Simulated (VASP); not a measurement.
# TePd (F-43m) in VASP: settings compared

Aim: see how the results for TePd move with the level of theory and the settings. Levels: PBEsol+D3(BJ), PBE. Tasks: single point.

Everything below comes from runs of VASP 6.6.1. Logs are shortened: lines on timing, memory, paths and dates and some standing lists are left out, and cuts for length are marked.

## (1) The cell of the first run

Symmetry: F-43m, No. 216, cubic system. The conventional cell has a = 6.621 Å, b = 6.621 Å, c = 6.621 Å, α = 90.00°, β = 90.00°, γ = 90.00°. Pd (site symmetry -43m) has 4 Te at 2.87 Å within 3.8 Å. Te (site symmetry -43m) has 4 Pd at 2.87 Å within 3.8 Å.

## (2) Single point, PBEsol+D3(BJ)

INCAR

```
PREC = Accurate
ENCUT = 500
EDIFF = 1E-6
ISMEAR = -1
SIGMA = 0.05
LREAL = False
LASPH = True
NELM = 120
ALGO = Normal
ISIF = 2
LWAVE = False
LCHARG = False
GGA = PS
IVDW = 12
NBANDS = 15
GGA_COMPAT = False
```

KPOINTS

```
regular mesh
0
Gamma
  7 7 7
```

POSCAR

```
TePd
1.0
    0.0000000000      3.3105989600      3.3105989600
    3.3105989600      0.0000000000      3.3105989600
    3.3105989600      3.3105989600      0.0000000000
Pd Te
1 1
Direct
    0.0000000000      0.0000000000      0.0000000000
    0.2500000000      0.2500000000      0.2500000000
```

Potentials or basis: VASP PAW PBE potentials, release 64 (Pd, Te).

Started as:

```console
$ cat potpaw_PBE.64/Pd/POTCAR potpaw_PBE.64/Te/POTCAR > POTCAR
$ mpirun -np 1 vasp_std > vasp.out
```

OUTCAR:

```text
PREC = Accurate
   ENCUT = 500
   EDIFF = 1E-6
   ISMEAR = -1
   LREAL = False
   LASPH = True
   NELM = 120
   ISIF = 2
   GGA = PS
   IVDW = 12
 IVDW          = 12

 ion  position               nearest neighbor table
   1  0.000  0.000  0.000-   2 2.87   2 2.87   2 2.87   2 2.87
   2  0.250  0.250  0.250-   1 2.87   1 2.87   1 2.87   1 2.87

  LATTYP: Found a face centered cubic cell.
 ALAT       =     6.6211979200

  Lattice vectors:

 A1 = (   0.0000000000,   3.3105989600,   3.3105989600)
 A2 = (   3.3105989600,   0.0000000000,   3.3105989600)
 A3 = (   3.3105989600,   3.3105989600,   0.0000000000)

Analysis of symmetry for initial positions (statically):
=====================================================================
 Subroutine PRICEL returns:
 Original cell was already a primitive cell.

 Routine SETGRP: Setting up the symmetry group for a
 face centered cubic supercell.

 Subroutine GETGRP returns: Found 24 space group operations
 (whereof 24 operations were pure point group operations)
 out of a pool of 48 trial point group operations.

The static configuration has the point symmetry T_d .

Analysis of symmetry for dynamics (positions and initial velocities):
=====================================================================
 Subroutine PRICEL returns:
 Original cell was already a primitive cell.

 Routine SETGRP: Setting up the symmetry group for a
 face centered cubic supercell.

 Subroutine GETGRP returns: Found 24 space group operations
 (whereof 24 operations were pure point group operations)
 out of a pool of 48 trial point group operations.

The dynamic configuration has the point symmetry T_d .

 Subroutine INISYM returns: Found 24 space group operations
 (whereof 24 operations are pure point group operations),
 and found     1 'primitive' translations

----------------------------------------------------------------------------------------

                                     Primitive cell

  volume of cell :      72.5688

  direct lattice vectors                    reciprocal lattice vectors
     0.000000000  3.310598960  3.310598960    -0.151030072  0.151030072  0.151030072
     3.310598960  0.000000000  3.310598960     0.151030072 -0.151030072  0.151030072
     3.310598960  3.310598960  0.000000000     0.151030072  0.151030072 -0.151030072

  length of vectors
     4.681893949  4.681893949  4.681893949     0.261591759  0.261591759  0.261591759

  position of ions in fractional coordinates (direct lattice)
     0.000000000  0.000000000  0.000000000
     0.250000000  0.250000000  0.250000000

  ion indices of the primitive-cell ions
   primitive index   ion index
                 1           1
                 2           2

----------------------------------------------------------------------------------------

 KPOINTS: regular mesh

Automatic generation of k-mesh.
 Grid dimensions read from file:
 generate k-points for:    7    7    7

 Generating k-lattice:

  Cartesian coordinates                     Fractional coordinates (reciprocal lattice)
    -0.021575725  0.021575725  0.021575725     0.142857143  0.000000000  0.000000000
     0.021575725 -0.021575725  0.021575725     0.000000000  0.142857143  0.000000000
     0.021575725  0.021575725 -0.021575725     0.000000000  0.000000000  0.142857143

  Length of vectors
     0.037370251  0.037370251  0.037370251

  Shift w.r.t. Gamma in fractional coordinates (k-lattice)
     0.000000000  0.000000000  0.000000000

 Subroutine IBZKPT returns following result:
 ===========================================

 Found     20 irreducible k-points:

 Following reciprocal coordinates:
            Coordinates               Weight
  0.000000  0.000000  0.000000      1.000000
  0.142857  0.000000  0.000000      8.000000
  0.285714  0.000000  0.000000      8.000000
  0.428571  0.000000  0.000000      8.000000
  0.142857  0.142857  0.000000      6.000000
  0.285714  0.142857  0.000000     24.000000
[... 12 lines left out ...]
 -0.428571  0.428571  0.142857     24.000000
 -0.285714  0.428571  0.142857     24.000000
   k-points           NKPTS =     20   k-points in BZ     NKDIM =     20   number of bands    NBANDS=     15
   number of dos      NEDOS =    301   number of ions     NIONS =      2
   total plane-waves  NPLWV =  46656
   dimension x,y,z NGX =    36 NGY =   36 NGZ =   36
   dimension x,y,z NGXF=    72 NGYF=   72 NGZF=   72
   ions per type =               1   1
   NGX,Y,Z   is equivalent  to a cutoff of  12.78, 12.78, 12.78 a.u.
   NGXF,Y,Z  is equivalent  to a cutoff of  25.57, 25.57, 25.57 a.u.
 SYSTEM =  unknown system
   PREC   = accura    normal or accurate (medium, high low for compatibility)
   ISTART =      0    job   : 0-new  1-cont  2-samecut
   ICHARG =      2    charge: 1-file 2-atom 10-const
   ISPIN  =      1    spin polarized calculation?
   LNONCOLLINEAR =      F non collinear calculations
   LSORBIT =      F    spin-orbit coupling
   LASPH  =      T    aspherical Exc in radial PAW
   ENCUT  =  500.0 eV  36.75 Ry    6.06 a.u.   8.54  8.54  8.54*2*pi/ulx,y,z
   NELM   =    120;   NELMIN=  2; NELMDL= -5     # of ELM steps
   EDIFF  = 0.1E-05   stopping-criterion for ELM
   LREAL  =      F    real-space projection
   EDIFFG = 0.1E-04   stopping-criterion for IOM
   NSW    =      0    number of steps for IOM
   IBRION =     -1    ionic relax: 0-MD 1-quasi-New 2-CG
   NFREE  =      0    steps in history (QN), initial steepest desc. (CG)
   ISIF   =      2    stress and relaxation
   ISYM   =      2    0-nonsym 1-usesym 2-fastsym
   POTIM  = 0.5000    time-step for ionic-motion
   TEBEG  =    0.0;   TEEND  =   0.0 temperature during run
   PSTRESS=    0.0 pullay stress
   NELECT =      16.0000    total number of electrons
   NUPDOWN=      -1.0000    fix difference up-down
   EMIN   =  10.00;   EMAX   =-10.00  energy-range for DOS
   EFERMI =   0.00;   METHOD = LEGACY
   ISMEAR =    -1;   SIGMA  =   0.05  broadening in eV -4-tet -1-fermi 0-gaus
   EFERMI_NEDOS =   21; number of points for ismear=-14 and -15
   IALGO  =     38    algorithm
   IMIX   =      4    mixing-type and parameters
     AMIX     =   0.40;   BMIX     =  1.00
     AMIX_MAG =   1.60;   BMIX_MAG =  1.00
  volume/ion in A,a.u.               =      36.28       244.86
  Fermi-wavevector in a.u.,A,eV,Ry     =   0.989004  1.868947 13.308264  0.978130
  Thomas-Fermi vector in A             =   2.120572
   LORBIT       =      0    0 simple, 1 ext, 2 COOP (PROOUT), +10 PAW based schemes
   GGA     = PS    functional components
   LHFCALC =     F    Hartree Fock is set to
   AEXX    =    0.0000 exact exchange contribution
   IVDW    =    12    specifies the selected vdW correction
   LEPSILON=     F    determine dielectric tensor
   LRPA    =     F    only Hartree local field effects (RPA)
 non-spin polarized calculation
  energy-cutoff  :      500.00
  volume of cell :       72.57
 maximum number of plane-waves:      1868
 NGX is ok and might be reduce to    36
   NGX = 17   NGY = 17   NGZ = 17

 number of electron      16.0000003 magnetization

 Free energy of the ion-electron system (eV)
  ---------------------------------------------------
  ext. energy  EPLUGINS =         0.00000000
  ---------------------------------------------------
  free energy    TOTEN  =        -8.73127861 eV

  energy without entropy =       -8.70799406  energy(sigma->0) =       -8.71963633

 E-fermi :   2.5834     XC(G=0):  -8.5160

 val. band max:        2.5743147476   @ k =  -0.2857   0.1429   0.0000
 cond. band min:       2.6258029197   @ k =  -0.4286   0.2857   0.1429
 fundamental gap:      0.0514881721
 Fermi energy:         2.5834480519

 k-point     1 :       0.0000    0.0000    0.0000
  band No.  band energies     occupation
      1      -8.3295      2.00000
      2      -0.4700      2.00000
      3      -0.4700      2.00000
      4      -0.4700      2.00000
      5       0.8208      2.00000
      6       0.8208      2.00000
      7       3.9295      0.00000
      8       3.9295      0.00000
      9       3.9295      0.00000
     10       4.4837      0.00000
     11       8.4658      0.00000
     12       8.4658      0.00000
     13       8.4658      0.00000
     14      11.2987      0.00000
     15      12.8255      0.00000

 k-point     2 :       0.1429    0.0000    0.0000
  band No.  band energies     occupation
      1      -8.2634      2.00000
      2      -0.5457      2.00000
      3      -0.4335      2.00000
      4      -0.4335      2.00000
      5       0.8133      2.00000
      6       0.8133      2.00000
      7       2.9423      0.00153
      8       3.7604      0.00000
      9       3.7604      0.00000
     10       5.3039      0.00000
     11       8.2809      0.00000
     12       8.7014      0.00000
     13       8.7014      0.00000
     14      11.9914      0.00000
     15      12.0260      0.00000

 k-point     3 :       0.2857    0.0000    0.0000
  band No.  band energies     occupation
      1      -8.1072      2.00000
      2      -0.6805      2.00000
      3      -0.3557      2.00000
      4      -0.3557      2.00000
      5       0.8159      2.00000
      6       0.8159      2.00000
      7       1.8000      2.00000
      8       3.4051      0.00000
      9       3.4051      0.00000
     10       5.7617      0.00000
     11       8.8516      0.00000
     12       9.0039      0.00000
     13       9.0039      0.00000
     14      11.5913      0.00000
     15      12.0098      0.00000
[... 271 lines left out ...]
 k-point    19 :      -0.4286    0.4286    0.1429
  band No.  band energies     occupation
      1      -7.8491      2.00000
      2      -0.8190      2.00000
      3      -0.1632      2.00000
      4       0.0139      2.00000
      5       0.8294      2.00000
      6       0.8739      2.00000
      7       1.1978      2.00000
      8       1.7411      2.00000
      9       2.1809      1.99936
     10       7.2303      0.00000
     11       7.4202      0.00000
     12       9.7015      0.00000
     13      11.1500      0.00000
     14      12.2092      0.00000
     15      13.9307      0.00000

 k-point    20 :      -0.2857    0.4286    0.1429
  band No.  band energies     occupation
      1      -7.8372      2.00000
      2      -0.5920      2.00000
      3      -0.3574      2.00000
      4       0.0183      2.00000
      5       0.7091      2.00000
      6       0.9048      2.00000
      7       1.1592      2.00000
      8       1.5673      2.00000
      9       2.2539      1.99726
     10       7.4978      0.00000
     11       8.2310      0.00000
     12       9.3920      0.00000
     13      10.1215      0.00000
     14      12.1713      0.00000
     15      13.3501      0.00000

------------------------ aborting loop because EDIFF is reached ----------------------------------------

 Edisp (eV)   -0.65384

 E8    (eV) :    -0.4429

  FORCE on cell =-STRESS in cart. coord.  units (eV):
  Direction    XX          YY          ZZ          XY          YZ          ZX
  --------------------------------------------------------------------------------------
  -------------------------------------------------------------------------------------
  Total      -5.76898    -5.76898    -5.76898     0.00000    -0.00000    -0.00000
  in kB    -127.36793  -127.36793  -127.36793     0.00000    -0.00000    -0.00000
  external pressure =     -127.37 kB  Pullay stress =        0.00 kB

 VOLUME and BASIS-vectors are now :
 -----------------------------------------------------------------------------
  energy-cutoff  :      500.00
  volume of cell :       72.57
      direct lattice vectors                 reciprocal lattice vectors
     0.000000000  3.310598960  3.310598960    -0.151030072  0.151030072  0.151030072
     3.310598960  0.000000000  3.310598960     0.151030072 -0.151030072  0.151030072
     3.310598960  3.310598960  0.000000000     0.151030072  0.151030072 -0.151030072

 POSITION                                       TOTAL-FORCE (eV/Angst)
 -----------------------------------------------------------------------------------
      0.00000      0.00000      0.00000         0.000000      0.000000      0.000000
      1.65530      1.65530      1.65530        -0.000000     -0.000000     -0.000000
 -----------------------------------------------------------------------------------
    total drift:                                0.000000      0.000000      0.000000

  FREE ENERGIE OF THE ION-ELECTRON SYSTEM (eV)
  ---------------------------------------------------
  free  energy   TOTEN  =        -9.3851209314 eV

  energy  without entropy=       -9.3618363765  energy(sigma->0) =       -9.37347865
```

Wall time 25 s (1 thread of Intel Xeon 8481C, shared host); peak memory 0.22 GiB.

What came out:

| Property | Result |
| --- | --- |
| Free energy | -9.3851 eV |
| Pressure | -12.7 GPa |
| Band gap on the k mesh | zero (bands 8 and 9 overlap by 1.93 eV) |
| Dispersion energy per atom | -0.327 eV |

Caveat: three body term missing; the cell stands under tension; the PAW data sets were made with another functional, which shifts forces and pressure a little; spin-orbit coupling is left out, which moves the levels of the heavy elements.

(Continued in part 2 of 2.)

The gap in the log of VASP goes by the Fermi energy; the results here count the filled bands.